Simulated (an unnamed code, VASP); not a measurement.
# WS2 (2H-WS2 monolayer): VASP beside the unnamed code

Aim: how closely do two programs agree when they are given the same cell, functional and k mesh? The cell is taken from a series of runs on this material, whose earlier steps may have relaxed, scaled, displaced or heated it; both programs get it as it stands.

Method: plane waves, with VASP 6.6.1 beside it; LDA and PBE, spin-orbit coupling, in the unnamed code.

## (1) Set-up

The cell holds 3 atoms: 2 S and 1 W. Its edges and angles: a = 3.125 Å, b = 3.125 Å, c = 21.121 Å, α = 90.0°, β = 90.0°, γ = 120.0°. Vacuum lies along c.

Coordinates:

```cif
data_structure
_symmetry_space_group_name_H-M 'P 1'
_symmetry_Int_Tables_number 1
_cell_length_a 3.1253
_cell_length_b 3.1253
_cell_length_c 21.1209
_cell_angle_alpha 90.000
_cell_angle_beta 90.000
_cell_angle_gamma 120.000
_cell_volume 178.66
loop_
_atom_site_label
_atom_site_type_symbol
_atom_site_fract_x
_atom_site_fract_y
_atom_site_fract_z
_atom_site_occupancy
S1 S 0.33333 0.66667 0.42612 1
S2 S 0.33333 0.66667 0.57388 1
W3 W 0.00000 0.00000 0.50000 1
```

## (2) VASP: single point, LDA

A single point takes one fixed geometry, so differences don't come from the geometry; what else differs is listed under the comparison.

Lines of VASP's logs that name or quote its potential files are left out.

Input file INCAR:

```
SYSTEM = WS2
PREC = Accurate
ENCUT = 520
EDIFF = 1E-06
NELM = 120
ISMEAR = -1
SIGMA = 0.02585
LREAL = .FALSE.
ALGO = Normal
GGA = PW92
NBANDS = 15
LASPH = .TRUE.
LORBIT = 11
LWAVE = .FALSE.
LCHARG = .FALSE.
ISIF = 2
LDIPOL = .TRUE.
IDIPOL = 3
DIPOL = 0.5 0.5 0.5
LVHAR = .TRUE.
GGA_COMPAT = .FALSE.
EFERMI = MIDGAP
NELMDL = -8
KPAR = 2
```

Input file POSCAR:

```
WS2
1.0
    3.1253296119      0.0000000000      0.0000000000
   -1.5626648059      2.7066148391      0.0000000000
    0.0000000000      0.0000000000     21.1209360063
S W
2 1
Direct
    0.3333333333      0.6666666667      0.4261174788
    0.3333333333      0.6666666667      0.5738825212
    0.0000000000      0.0000000000      0.5000000000
```

Input file KPOINTS:

```
Automatic mesh
0
Gamma
18 18 1
0 0 0
```

PAW data sets: S and W (LDA family, release 64).

On the command line:

```bash
> mpirun -np 2 vasp_std
```

Numbers of over 12 decimals in the logs are rounded to 6 here.

The program printed:

```text
[banner, memory and clock lines left out]
running    2 mpi-ranks, on    1 nodes
 distrk:  each k-point on    1 cores,    2 groups
 distr:  one band on    1 cores,    1 groups

 POSCAR found type information on POSCAR S W
 POSCAR found :  2 types and       3 ions
|                                                                             |
|               ----> ADVICE to this user running VASP <----                  |
|                                                                             |
|     You enforced a specific xc type in the INCAR file but a different       |
|     [... a line on the potential file left out ...]
|     I HOPE YOU KNOW WHAT YOU ARE DOING!                                     |
|                                                                             |

 LDA part: xc-table for (Slater(with rela. corr.)+PW92), standard interpolation
 POSCAR, INCAR and KPOINTS ok, starting setup
 FFT: planning ... GRIDC
 FFT: planning ... GRID_SOFT
 FFT: planning ... GRID
 WAVECAR not read
 entering main loop
       N       E                     dE             d eps       ncg     rms          rms(c)
DAV:   1     0.126345162387E+03    0.12635E+03   -0.62899E+03  1110   0.895E+02
DAV:   2    -0.133078898409E+02   -0.13965E+03   -0.12987E+03  1775   0.177E+02
DAV:   3    -0.273242816950E+02   -0.14016E+02   -0.13876E+02  1572   0.665E+01
DAV:   4    -0.275986311134E+02   -0.27435E+00   -0.27310E+00  1442   0.113E+01
DAV:   5    -0.276056020960E+02   -0.69710E-02   -0.69679E-02  1583   0.173E+00
DAV:   6    -0.276058834656E+02   -0.28137E-03   -0.28136E-03  1520   0.352E-01
DAV:   7    -0.276058937980E+02   -0.10332E-04   -0.10332E-04  1657   0.595E-02
DAV:   8    -0.276058942413E+02   -0.44332E-06   -0.44333E-06  1327   0.118E-02    0.294E+01
DAV:   9    -0.264664639272E+02    0.11394E+01   -0.29201E+00  1497   0.119E+01    0.127E+01
DAV:  10    -0.263084928422E+02    0.15797E+00   -0.10376E+00  1460   0.784E+00    0.591E+00
DAV:  11    -0.262354143375E+02    0.73079E-01   -0.15740E-01  1383   0.346E+00    0.891E-01
DAV:  12    -0.262344630199E+02    0.95132E-03   -0.26969E-02  1572   0.114E+00    0.509E-01
DAV:  13    -0.262328919082E+02    0.15711E-02   -0.79617E-03  1488   0.598E-01    0.185E-01
DAV:  14    -0.262329690726E+02   -0.77164E-04   -0.62111E-04  1376   0.203E-01    0.439E-02
DAV:  15    -0.262330896381E+02   -0.12057E-03   -0.12815E-04  1390   0.722E-02    0.341E-02
DAV:  16    -0.262333310244E+02   -0.24139E-03   -0.10932E-04  1348   0.473E-02    0.229E-02
DAV:  17    -0.262337300551E+02   -0.39903E-03   -0.81588E-05  1369   0.352E-02    0.305E-02
DAV:  18    -0.262337949282E+02   -0.64873E-04   -0.47180E-06  1488   0.121E-02    0.613E-03
DAV:  19    -0.262339007013E+02   -0.10577E-03   -0.54839E-06  1388   0.865E-03    0.402E-03
DAV:  20    -0.262339194212E+02   -0.18720E-04   -0.40665E-07  1345   0.314E-03    0.172E-03
DAV:  21    -0.262339340531E+02   -0.14632E-04   -0.61603E-07  1147   0.219E-03    0.514E-04
DAV:  22    -0.262339356093E+02   -0.15562E-05   -0.89982E-08  1192   0.980E-04    0.334E-04
DAV:  23    -0.262339374439E+02   -0.18346E-05   -0.83867E-08  1157   0.761E-04    0.179E-04
DAV:  24    -0.262339382056E+02   -0.76170E-06   -0.19682E-08  1087   0.390E-04
   1 F= -.26233938E+02 E0= -.26233938E+02  d E =-.460739E-18
```

Parts of OUTCAR (step 2):

```text
ion  position               nearest neighbor table
   1  0.333  0.667  0.426-   3 2.39   3 2.39   3 2.39
   2  0.333  0.667  0.574-   3 2.39   3 2.39   3 2.39
   3  0.000  0.000  0.500-   1 2.39   2 2.39   1 2.39   2 2.39   1 2.39   2 2.39

  LATTYP: Found a hexagonal cell.
 ALAT       =     3.1253296119
 C/A-ratio  =     6.7579867179

 Subroutine GETGRP returns: Found 12 space group operations
 (whereof 12 operations were pure point group operations)

The static configuration has the point symmetry D_3h.

 Found     37 irreducible k-points:

   k-points           NKPTS =     37   k-points in BZ     NKDIM =     37   number of bands    NBANDS=     15

   dimension x,y,z NGX =    24 NGY =   24 NGZ =  160
   dimension x,y,z NGXF=    48 NGYF=   48 NGZF=  320

   ENCUT  =  520.0 eV  38.22 Ry    6.18 a.u.   5.81  5.81 39.27*2*pi/ulx,y,z

   NELECT =      18.0000    total number of electrons

 k-points in reciprocal lattice and weights: Automatic mesh
   0.00000000  0.00000000  0.00000000       0.003
   0.05555556 -0.00000000  0.00000000       0.019
   0.11111111 -0.00000000  0.00000000       0.019
   0.16666667  0.00000000  0.00000000       0.019
   0.22222222  0.00000000  0.00000000       0.019
   0.27777778  0.00000000  0.00000000       0.019
   0.33333333  0.00000000  0.00000000       0.019
   0.38888889  0.00000000  0.00000000       0.019
   0.44444444  0.00000000  0.00000000       0.019
[...]
0.33333333  0.27777778  0.00000000       0.037
   0.33333333  0.33333333  0.00000000       0.006

 dipolmoment           0.000000      0.000000     -0.000000 electrons x Angstroem

 average (electrostatic) potential at core
       1 -94.3112       2 -94.3112       3 -48.3479

 E-fermi :  -1.4999

 k-point     1 :       0.0000    0.0000    0.0000
  band No.  band energies     occupation
    ...
      5      -5.3689      2.00000
      6      -4.6928      2.00000
      7      -4.0538      2.00000
      8      -4.0538      2.00000
      9      -2.6663      2.00000
     10       0.5666      0.00000
     11       0.5666      0.00000
     12       0.7553      0.00000
     13       0.7553      0.00000
     14       2.7525      0.00000
    ...

 k-point     2 :       0.0556   -0.0000    0.0000
  band No.  band energies     occupation
    ...
      5      -5.3130      2.00000
      6      -4.9027      2.00000
      7      -4.1432      2.00000
      8      -3.9333      2.00000
      9      -2.6825      2.00000
     10       0.5024      0.00000
     11       0.5889      0.00000
     12       0.6716      0.00000
     13       0.7016      0.00000
     14       2.8961      0.00000
    ...

 k-point     3 :       0.1111   -0.0000    0.0000
  band No.  band energies     occupation
    ...
      5      -5.3083      2.00000
      6      -5.1509      2.00000
      7      -4.3793      2.00000
      8      -3.8133      2.00000
      9      -2.7546      2.00000
     10       0.2327      0.00000
     11       0.4069      0.00000
     12       0.5624      0.00000
     13       0.9472      0.00000
     14       3.1775      0.00000
    ...

  Total       -0.1124434     -0.1124434     -0.0750346     -0.0000000     -0.0000000      0.0000000
  in kB       -1.0083446     -1.0083446     -0.6728789     -0.0000000     -0.0000000      0.0000000
  external PRESSURE =      -0.8965227 kB  Pullay stress =       0.0000000 kB

  energy-cutoff  :      520.00
  volume of cell :      178.66
      direct lattice vectors                 reciprocal lattice vectors
     3.125329612  0.000000000  0.000000000     0.319966251  0.184732601  0.000000000
    -1.562664806  2.706614839  0.000000000     0.000000000  0.369465203  0.000000000
     0.000000000  0.000000000 21.120936006     0.000000000  0.000000000  0.047346387

 POSITION                                       TOTAL-FORCE (eV/Angst)
 -----------------------------------------------------------------------------------
     -0.00000      1.80441      9.00000        -0.000000     -0.000000      0.015799
     -0.00000      1.80441     12.12094        -0.000000     -0.000000     -0.015799
      0.00000      0.00000     10.56047         0.000000      0.000000      0.000000
 -----------------------------------------------------------------------------------
    total drift:                                0.000000     -0.000000     -0.000000

  FREE ENERGIE OF THE ION-ELECTRON SYSTEM (eV)
  ---------------------------------------------------
  free  energy   TOTEN  =       -26.2339382056 eV

  energy  without entropy=      -26.2339382056  energy(sigma->0) =      -26.23393821

 vacuum level on the upper side and lower side of the slab         3.438         3.438

 total charge
# of ion       s       p       d       tot
------------------------------------------
    1        1.358   2.367   0.000   3.725
    2        1.358   2.367   0.000   3.725
    3        0.579   0.744   4.354   5.676
--------------------------------------------------
tot          3.294   5.478   4.354  13.126

[... 3 further parts left out ...]
```

## (3) the unnamed code: single point, LDA

The unnamed code runs on its default PAW (the set named soft_2) files.

The same cell, functional (in two slightly different forms), mesh and smearing now go to the unnamed code, which takes its cutoff from its data sets.

Input file input.yaml:

```yaml
crystal:
  lattice:
    - [3.1253296119, 0.0, 0.0]
    - [-1.5626648059, 2.7066148391, 0.0]
    - [0.0, 0.0, 21.1209360063]
  atoms:
    - { symbol: S, position: [0.3333333333, 0.6666666667, 0.4261174788] }
    - { symbol: W, position: [0.0, 0.0, 0.5] }
    - { symbol: S, position: [0.3333333333, 0.6666666667, 0.5738825212] }
kpoints:
  mp_grid: { grid: [18, 18, 1] }
  band_path:
    path: [[0, 0, 0], [0.5, 0, 0], [0.33333333, 0.33333333, 0], [0, 0, 0]]
    npoints: 16
hamiltonian:
  xc: lda
scf:
  occupations: { method: fermi_dirac, width: 0.02585 }
  convergence: { dr2_threshold: 1.0e-10 }
efield:
  axis: 3
  dipole_correction: true
  ramp_position: 0.97
  ramp_width: 0.06
  amplitude: 0
output:
  dos: { projected: true, e_range: [-6, 5] }
  bader: true
  write_potential: true
  write_density: true
  volumetric_format: npy
  elf: true
```

On the command line:

```bash
> dft run input.yaml --threads 2 --pin off --max-ram 3072MiB --backend cpu --events-out ev --progress --plain --runs-dir out
```

The program printed:

```text
Engine: dft, x86_64-unknown-linux-gnu
Pseudopotentials: kind: paw
Pseudopotential: S, paw, valence charge 6, recommended cutoff 420 eV (normal), S.paw
Pseudopotential: W, paw, valence charge 14, recommended cutoff 420 eV (normal), W.paw
Functional definition: SPW92
  exchange = slater_x
  correlation = pw_c
Crystal: 3 atoms, lattice volume = 178.663 Å³
Basis set: ecut = 420 eV, 3467 PW (Γ)
Bands: 17, of which v1, the nominal top of the filled ones, is band 13 counted from 1 (12 counted from 0)
Symmetry: 6 space group operations
k-points: 37 of 324 (time reversal used)
Non-local potential: S, projectors of the file, l = 0: 2, l = 1: 2, l = 2: 2
Non-local potential: W, projectors of the file, l = 0: 3, l = 1: 2, l = 2: 2, l = 3: 1
PAW form: soft (Blöchl's): semilocal exchange-correlation on the pseudo side does not see the compensation charge
PAW frozen core: S, regenerated for the run's functional, and the local potential with it (the file was generated under x = pbe(κ = 0.804, μ = 0.219515), c = pbe(β = 0.066725))
PAW frozen core: W, regenerated for the run's functional, and the local potential with it (the file was generated under x = pbe(κ = 0.804, μ = 0.219515), c = pbe(β = 0.066725))
PAW one-centre angular grid: S, 110 points (default); XC on 64 Gauss nodes
PAW one-centre angular grid: W, 590 points (default); XC on 64 Gauss nodes
Initial density: superposition of atomic densities (neutral atoms: chi_scale 0, normalization atom), corrected by the library's trained network
Initial wavefunctions: pseudopotential atomic-orbital guess
Functional: x = slater, c = lda
SCF iter   1: F=—  HF=-11871.606305 eV  |F-HF|=—  |Δ(HF+E_count)|=         —  Δρ=6.26e-3  dr2=1.64e-1  ethr=1.77e-3  p=-0.000 e·Å  D=-1.16e-15 V/Å  ΔV_dip=0.00 eV  dr2_dipole=1.60e-8  V_vac-E_F(+/−)=5.42/5.42 eV  ⟨swp⟩=10.3  Hψ=4901  notcnv=0
efield: sawtooth ramp at fractional position 0.9700 (set: `efield.ramp_position`, or a place that a band, a saddle search or an elastic batch's reference lends), width 0.0600; the density the first Hamiltonian is built on has a dipole p = -0.000 e·Å; the dipole correction subtracts the counter field D = -1.16e-15 V/Å, which shifts the + side's vacuum level by +0.00 eV against the − side's; the planar-averaged density in the ramp window peaks in size at 2.4e-5 e/Å³
preconditioner: auto → none  [insulator: Δε(μ)=1.958 eV  Ē_g=8.823 eV  σ=0.026 eV  W_gap=1.00  n_scr=12 (ndim 8)  ℏωp=11.8 eV  f_vac=0.679  D(μ)=0.00/eV (n_scr^D=0)  ε∞_Penn≈2.8]
SCF iter   2: F=—  HF=-11871.673870 eV  |F-HF|=—  |Δ(HF+E_count)|=   6.76e-2  Δρ=9.11e-3  dr2=5.69e-1  ethr=6.29e-4  p=-0.000 e·Å  D=-8.99e-5 V/Å  ΔV_dip=0.00 eV  dr2_dipole=5.04e-7  V_vac-E_F(+/−)=4.48/4.47 eV  ⟨swp⟩=4.3  Hψ=1827  notcnv=0  recentre
SCF iter   3: F=—  HF=-11871.582408 eV  |F-HF|=—  |Δ(HF+E_count)|=   9.15e-2  Δρ=2.25e-3  dr2=5.50e-3  ethr=6.29e-4  p=0.000 e·Å  D=4.57e-5 V/Å  ΔV_dip=-0.00 eV  dr2_dipole=9.79e-8  V_vac-E_F(+/−)=5.08/5.08 eV  ⟨swp⟩=3.0  Hψ=1172  notcnv=0
SCF iter   4: F=—  HF=-11871.583305 eV  |F-HF|=—  |Δ(HF+E_count)|=   8.98e-4  Δρ=3.56e-4  dr2=1.88e-4  ethr=2.12e-5  p=-0.000 e·Å  D=-5.01e-4 V/Å  ΔV_dip=0.01 eV  dr2_dipole=1.34e-5  V_vac-E_F(+/−)=4.97/4.96 eV  ⟨swp⟩=2.1  Hψ=1347  notcnv=0
SCF iter   5: F=—  HF=-11871.583445 eV  |F-HF|=—  |Δ(HF+E_count)|=   1.39e-4  Δρ=2.02e-4  dr2=7.28e-4  ethr=7.22e-7  p=0.002 e·Å  D=1.81e-3 V/Å  ΔV_dip=-0.04 eV  dr2_dipole=1.83e-4  V_vac-E_F(+/−)=4.94/4.98 eV  ⟨swp⟩=3.4  Hψ=1341  notcnv=0
SCF iter   6: F=—  HF=-11871.583362 eV  |F-HF|=—  |Δ(HF+E_count)|=   8.32e-5  Δρ=6.92e-5  dr2=1.43e-5  ethr=7.22e-7  p=-0.000 e·Å  D=-2.35e-4 V/Å  ΔV_dip=0.00 eV  dr2_dipole=2.82e-6  V_vac-E_F(+/−)=4.96/4.96 eV  ⟨swp⟩=2.1  Hψ=808  notcnv=0
SCF iter   7: F=—  HF=-11871.583370 eV  |F-HF|=—  |Δ(HF+E_count)|=   7.93e-6  Δρ=1.68e-5  dr2=5.19e-7  ethr=5.52e-8  p=-0.000 e·Å  D=-1.09e-5 V/Å  ΔV_dip=0.00 eV  dr2_dipole=2.01e-8  V_vac-E_F(+/−)=4.96/4.96 eV  ⟨swp⟩=2.7  Hψ=996  notcnv=0
SCF iter   8: F=—  HF=-11871.583348 eV  |F-HF|=—  |Δ(HF+E_count)|=   2.20e-5  Δρ=3.26e-6  dr2=1.96e-8  ethr=2.00e-9  p=-0.000 e·Å  D=-1.26e-5 V/Å  ΔV_dip=0.00 eV  dr2_dipole=4.58e-10  V_vac-E_F(+/−)=4.96/4.96 eV  ⟨swp⟩=2.6  Hψ=1178  notcnv=0
SCF iter   9: F=—  HF=-11871.583348 eV  |F-HF|=—  |Δ(HF+E_count)|=   1.70e-9  Δρ=1.03e-6  dr2=1.08e-9  ethr=7.53e-11  p=0.000 e·Å  D=2.05e-6 V/Å  ΔV_dip=-0.00 eV  dr2_dipole=2.18e-11  V_vac-E_F(+/−)=4.96/4.96 eV  ⟨swp⟩=2.8  Hψ=1207  notcnv=0
SCF iter  10: F=-11871.583348 eV  HF=-11871.583348 eV  |F-HF|=2.36e-11  |Δ(HF+E_count)|=  7.28e-12  Δρ=2.48e-7  dr2=4.82e-11  ethr=1.00e-12  p=-0.000 e·Å  D=-3.46e-7 V/Å  ΔV_dip=0.00 eV  dr2_dipole=2.64e-13  V_vac-E_F(+/−)=4.96/4.96 eV  ⟨swp⟩=2.3  Hψ=2612  notcnv=0
SCF 1 converged in 10 iterations: F = -11871.583348 eV  dr2 = 4.82e-11
  greatest PAW one-centre occupation: 1.000 electrons in one spin orbital (limit 2), on the W atom at site 1 (counted from 0), in its partial waves of l = 0
NSCF: frozen V_eff on 49 k-points
efield: sawtooth ramp at fractional position 0.9700 (kept from the solve that this one continues, or follows in the run), width 0.0600; the density the first Hamiltonian is built on has a dipole p = -0.000 e·Å; the dipole correction subtracts the counter field D = -3.46e-7 V/Å, which shifts the + side's vacuum level by +0.00 eV against the − side's; the planar-averaged density in the ramp window peaks in size at 1.7e-6 e/Å³
WARN: The output density's exchange-correlation potential varies sharply where the density is thin. Do not read a vacuum level from v_tot or v_xc, or from such a field of the output density. On a cell that repeats whose density bears no net charge and no dipole along the vacuum's axis use v_es (v_loc + v_h of the components); under efield.dipole_correction with no amplitude use v_es + v_field, which holds any externa [...]
SCF converged after 10 iterations
Free energy (F): -11871.583348 eV
Harris-Foulkes:  -11871.583348 eV  (|F-HF|=2.36e-11)
Internal energy: -11871.583348 eV  (E = F + TS)
E sigma→0 (E₀):  -11871.583348 eV
Fermi energy:    0.025625 eV
Dipole field:    D = 0.000000 V/Å  (p = 0.000000 e·Å, saw-weighted, corrected)
Work function:   Φ+ = 4.9596 eV   Φ− = 4.9597 eV
Levels:          The Fermi level and band energies are counted from a zero that moves with the ramp; work functions are not
--- Per-component energies (eV) ---
  E_band       = -498.736673
  E_kinetic    = 669.989964
  E_local      = -17618.269847  (includes V_loc(G=0)·N_el)
  E_nonlocal   = 65.257351
  E_hartree    = 8471.362498
  E_xc         = -459.455069
  E_vxc        = -416.838607  (∫ρ·V_xc dr)
  E_paw        = -9447.480061  (= ΣΔE_a)
  E_vpaw       = -141.600595  (= ΣTr[D̂ρ^β])
  E_aug_tail   = -0.000067  (compensation charges beyond the density's cutoff)
  E_efield     = 0.000000  (sawtooth field / dipole correction)
  E_vefield    = 0.000000  (∫n·V_field dr)
  E_ewald      = 6446.422337
  E_core_change = 0.589548  (= ΣΔE_core)
  E_smearing   = -0.000000  (= −TS)
  E_closure    = -0.000000  (closes the sum)
  Σ components = -11871.583348   (vs F -11871.583348, Δ=0.00e0)
--- Band table (eV; the first three rows and the last of 37) ---
  k-point 0: bands = [... 9 lower, -3.1612, -2.5179, -2.5179, -1.1162, 2.0935, 2.0935, 2.2877, 2.2877]
  k-point 1: bands = [... 9 lower, -3.3707, -2.6074, -2.3980, -1.1324, 2.0299, 2.1207, 2.1995, 2.2341]
  k-point 2: bands = [... 9 lower, -3.6141, -2.8436, -2.2781, -1.2047, 1.7639, 1.9358, 2.0953, 2.4780]
  k-point 36: bands = [... 9 lower, -4.8227, -4.2631, -3.3386, -0.9603, 1.0265, 2.3359, 3.2795, 4.9284]
--- Bader charges: 3 sites ---
  site symbol  charge [e]  shift [e]
     0      S     -0.6396     0.0030
     1      W      1.2792     0.0059
     2      S     -0.6396     0.0030
  estimated error of the sums over rays = 4.3e-4 e
```

The job ended after 34 s (2 threads of Intel Xeon Platinum 8488C (Sapphire Rapids), shared host).

## (4) Comparison

Known differences besides the potentials themselves: the data sets hold 26 valence electrons in the unnamed code (on its default PAW (the set named soft_2) files) and 18 in VASP; the cutoff is 420 eV in the unnamed code and 520 eV in VASP; VASP's log shows a relativistic correction to its local exchange, the unnamed code's none. Total energies have different zeros and are not compared.

Both answers:

```csv
quantity,unnamed code,VASP,difference
gap on the k mesh (eV),1.987,1.996,-0.009
```

A gap on the mesh is an upper bound, since the band edges may lie between its points; neither run holds spin-orbit coupling, which can move the band edges of a compound of W. Where the cell holds vacuum, a pressure given here is an average over it and none of the material.

(Continued in part 2 of 2.)

[Lines on the potential files, build, host, timing and source positions are cut from VASP's logs without a mark.]

[Logs are printed without paths, hosts, clocks, repeated set-up lines and the standing remarks that a program may print on its own settings, such as how far it seeks lower states.]

[Hosts, paths, dates, database ids (printed as entryN), source tags and the programs' standing remarks are cut or masked in the printed files.]

[VASP runs that did not converge can be left out without a line of their own.]
